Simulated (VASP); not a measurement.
Input:

```
CELL_PARAMETERS angstrom
      0.00000     3.21196     3.18015
      3.21196     0.00000     3.18015
      3.21196     3.21196     0.00000
ATOMIC_POSITIONS crystal
  Mg 0.25000 0.25000 0.25000
  Mg 0.75000 0.75000 0.75000
  Si 0.00000 0.00000 0.00000
```

Level of theory: PBE GGA, VASP's PBE PAW potentials (set 64) (plane waves; VASP). Settings: 480 eV cut-off, 8×8×8 Γ-centred mesh, Gaussian smearing of 0.050 eV, potentials Mg Si.

**Question.** Give the stress tensor in GPa (positive for a compressed cell).

**Answer.** 
```
-1.36   0.00   0.00
 0.00  -1.36   0.00
 0.00   0.00  -0.46
```
The pressure is its mean diagonal, -1.06 GPa.

The compound is Mg2Si in the antifluorite structure. This cell was strained or had an atom moved on purpose.
